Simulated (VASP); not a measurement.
All values below come from LDA (Ceperley-Alder, Perdew-Zunger), VASP's LDA PAW potentials (set 64) (plane waves; VASP 6.6.1).

A VASP calculation is set up with these files.

**POSCAR**
```
BaTiO3
1
    3.7431233343     0.0000000000     0.0000000000
    0.0000000000     3.7431233343     0.0000000000
    0.0000000000     0.0000000000     3.7431754729
Ba Ti O
1 1 3
Direct
  0.0000000000   1.0000000000   0.9929964976
  0.5000000000   0.5000000000   0.4934090354
  0.5000000000   0.5000000000   0.9926808596
  0.0000000000   0.5000000000   0.4924568035
  0.5000000000   1.0000000000   0.4924568035
```

KPOINTS:
```
Automatic mesh
0
Gamma
6 6 6
0 0 0
```

INCAR:
```
# general
SYSTEM  = BaTiO3
PREC    = Accurate
ENCUT   = 620
LREAL   = F
LASPH   = T

# electronic loop
EDIFF   = 1E-6
NELM    = 100
ALGO    = Normal
LMAXMIX = 4

# smearing
ISMEAR  = 0
SIGMA   = 0.05

# ions
IBRION  = 2
NSW     = 40
ISIF    = 3
EDIFFG  = -0.02
PSTRESS = 450

# output
LWAVE   = F
LCHARG  = F
```

POTCAR, in this order: Ba_sv Ti_sv O (LDA.64 set). Program: vasp_std.

The resulting files:

**OUTCAR**
```
 ion  position               nearest neighbor table
   1  0.000  0.000  0.993-   4 2.65   5 2.65   4 2.65   5 2.65   3 2.65   3 2.65   3 2.65   3 2.65
                             4 2.65   5 2.65   5 2.65   4 2.65   2 3.24   2 3.24   2 3.24   2 3.24
   2  0.500  0.500  0.493-   3 1.87   4 1.87   5 1.87   5 1.87   4 1.87   3 1.87   1 3.24   1 3.24
                             1 3.24   1 3.24   1 3.24   1 3.24   1 3.24   1 3.24
   3  0.500  0.500  0.993-   2 1.87   2 1.87   1 2.65   1 2.65   1 2.65   1 2.65
   4  0.000  0.500  0.492-   2 1.87   2 1.87   1 2.65   1 2.65   1 2.65   1 2.65
   5  0.500  0.000  0.492-   2 1.87   2 1.87   1 2.65   1 2.65   1 2.65   1 2.65
  LATTYP: Found a simple tetragonal cell.
 ALAT       =     3.7431233343
 C/A-ratio  =     1.0000139292
 Subroutine PRICEL returns:
 Original cell was already a primitive cell.
 Subroutine GETGRP returns: Found  8 space group operations
The static configuration has the point symmetry C_4v.
The dynamic configuration has the point symmetry C_4v.
 Subroutine INISYM returns: Found  8 space group operations
 Subroutine IBZKPT returns following result:
 Found     40 irreducible k-points:

 Following reciprocal coordinates:
            Coordinates               Weight
  0.000000  0.000000  0.000000      1.000000
  0.166667  0.000000  0.000000      4.000000
  0.333333  0.000000  0.000000      4.000000
...
```

OSZICAR:
```
       N       E                     dE             d eps       ncg     rms          rms(c)
DAV:   1     0.506474644868E+03    0.50647E+03   -0.24434E+04  1920   0.213E+03
DAV:   2     0.198437326453E+00   -0.50628E+03   -0.49652E+03  2328   0.546E+02
DAV:   3    -0.508489080190E+02   -0.51047E+02   -0.50115E+02  2760   0.161E+02
DAV:   4    -0.529952422090E+02   -0.21463E+01   -0.21453E+01  2760   0.304E+01
DAV:   5    -0.530452404097E+02   -0.49998E-01   -0.49997E-01  2568   0.394E+00    0.303E+01
DAV:   6    -0.429808718474E+02    0.10064E+02   -0.63077E+01  2680   0.864E+01    0.127E+01
DAV:   7    -0.430807415509E+02   -0.99870E-01   -0.74775E+00  2376   0.224E+01    0.875E+00
DAV:   8    -0.430571114065E+02    0.23630E-01   -0.11351E+00  2656   0.113E+01    0.182E+00
DAV:   9    -0.430320692232E+02    0.25042E-01   -0.21761E-01  2616   0.505E+00    0.792E-01
DAV:  10    -0.430343610556E+02   -0.22918E-02   -0.11176E-01  2440   0.251E+00    0.650E-01
DAV:  11    -0.430288380339E+02    0.55230E-02   -0.42198E-02  2648   0.145E+00    0.134E-01
DAV:  12    -0.430287425221E+02    0.95512E-04   -0.16035E-03  2480   0.431E-01    0.342E-02
DAV:  13    -0.430287509500E+02   -0.84278E-05   -0.22831E-04  2608   0.115E-01    0.204E-02
DAV:  14    -0.430287490229E+02    0.19271E-05   -0.36009E-05  2800   0.479E-02    0.379E-03
DAV:  15    -0.430287491019E+02   -0.78963E-07   -0.27038E-06  1984   0.176E-02
   1 F= -.28298490E+02 E0= -.28298490E+02  d E =-.282985E+02
```

OUTCAR:
```
------------------------ aborting loop because EDIFF is reached ----------------------------------------
  FORCE on cell =-STRESS in cart. coord.  units (eV):
  Direction    XX          YY          ZZ          XY          YZ          ZX
  --------------------------------------------------------------------------------------
  Total       14.7151161     14.7151161     14.7123321      0.0000000      0.0000000      0.0000000
  in kB      449.5373856    449.5373856    449.4523348      0.0000000      0.0000000      0.0000000
  external PRESSURE =      -0.4909646 kB  Pullay stress =     450.0000000 kB
  volume of cell :       52.45
      direct lattice vectors                 reciprocal lattice vectors
     3.743123334  0.000000000  0.000000000     0.267156572  0.000000000  0.000000000
     0.000000000  3.743123334  0.000000000     0.000000000  0.267156572  0.000000000
     0.000000000  0.000000000  3.743175473     0.000000000  0.000000000  0.267152851
 POSITION                                       TOTAL-FORCE (eV/Angst)
 -----------------------------------------------------------------------------------
      0.00000      0.00000      3.71696        -0.000000     -0.000000     -0.006471
      1.87156      1.87156      1.84692        -0.000000      0.000000     -0.015494
      1.87156      1.87156      3.71578        -0.000000      0.000000      0.012473
      0.00000      1.87156      1.84335         0.000000     -0.000000      0.004746
      1.87156      0.00000      1.84335        -0.000000     -0.000000      0.004746
 -----------------------------------------------------------------------------------
    total drift:                                0.000000      0.000000     -0.000005
  FREE ENERGIE OF THE ION-ELECTRON SYSTEM (eV)
  ---------------------------------------------------
  free  energy   TOTEN  =       -43.0287491019 eV

  energy  without entropy=      -43.0287491019  energy(sigma->0) =      -43.02874910
  enthalpy is  TOTEN    =       -28.2984897915 eV   P V=       14.7302593104

 reached required accuracy - stopping structural energy minimisation
```
(Selected blocks of OUTCAR.)

File OUTCAR:
```
 val. band max:        5.3914223346   @ k =   0.0000   0.0000   0.0000

 cond. band min:       7.2487804390   @ k =   0.0000   0.0000   0.0000


 Fermi energy:         5.7946222094

 k-point     1 :       0.0000    0.0000    0.0000
  band No.  band energies     occupation
      1     -49.7613      2.00000
      2     -26.5318      2.00000
      3     -26.5318      2.00000
      4     -26.5318      2.00000
      5     -19.1721      2.00000
      6     -11.6554      2.00000
      7     -11.2088      2.00000
      8     -11.2088      2.00000
      9      -4.4027      2.00000
     10      -4.4027      2.00000
     11      -4.4027      2.00000
     12       3.2604      2.00000
     13       3.2604      2.00000
     14       3.2604      2.00000
     15       3.7687      2.00000
     16       3.7687      2.00000
     17       3.7687      2.00000
     18       5.3914      2.00000
     19       5.3914      2.00000
     20       5.3914      2.00000
     21       7.2488      0.00000
     22       7.2491      0.00000
     23       7.2491      0.00000
     24      10.1916      0.00000

 k-point     2 :       0.1667    0.0000    0.0000
  band No.  band energies     occupation
      1     -49.7604      2.00000
      2     -26.5695      2.00000
      3     -26.5302      2.00000
      4     -26.5301      2.00000
      5     -19.0870      2.00000
      6     -11.8256      2.00000
      7     -11.1902      2.00000
      8     -11.0770      2.00000
      9      -4.3276      2.00000
     10      -4.3276      2.00000
     11      -4.1404      2.00000
     12       2.5983      2.00000
     13       3.0097      2.00000
     14       3.0098      2.00000
     15       3.4130      2.00000
     16       3.4699      2.00000
     17       3.4700      2.00000
     18       4.6191      2.00000
     19       5.1388      2.00000
     20       5.1390      2.00000
     21       7.3144      0.00000
     22       8.0033      0.00000
     23       8.0034      0.00000
     24      10.6129      0.00000
...
```

Unless said otherwise, spin-orbit coupling is left out, though it shifts the bands of the heavy elements here.

The compound is perovskite BaTiO3, first relaxed from the tetragonal structure under an external pressure of 45 GPa. There the polar distortion has all but vanished, and the cell is cubic in all but its imposed symmetry (c/a = 1.00001).
